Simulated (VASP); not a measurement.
```yaml
crystal:
  lattice:
    - [-1.62425, 1.60817, 3.93391]
    - [1.62425, -1.60817, 3.93391]
    - [1.62425, 1.60817, -3.93391]
  atoms:
    - { symbol: Si, position: [0.66490, 0.66490, 0.00000] }
    - { symbol: Si, position: [0.33510, 0.33510, 0.00000] }
    - { symbol: Mo, position: [0.00000, 0.00000, 0.00000] }
```

Computed with PBE GGA, VASP's PBE PAW potentials (set 64) (plane waves; VASP). Run with 480 eV cut-off, 12×12×12 Γ-centred mesh, first-order Methfessel-Paxton smearing of 0.10 eV, potentials Si Mo_sv.

### Question
Predict the energy per atom (σ→0), pressure, band gap (on the k-mesh) with the smallest direct gap where there is one.

### Answer

```json
{
  "band gap (on the k-mesh)": "none (metal, semimetal or under 0.01 eV)",
  "energy per atom (σ→0)": "-7.752 eV/atom",
  "pressure": "-1.56 GPa"
}
```

Only differences to runs with the same potentials and settings are physical.

The compound is MoSi2 in the MoSi2 type structure. This cell was strained or had an atom moved on purpose.
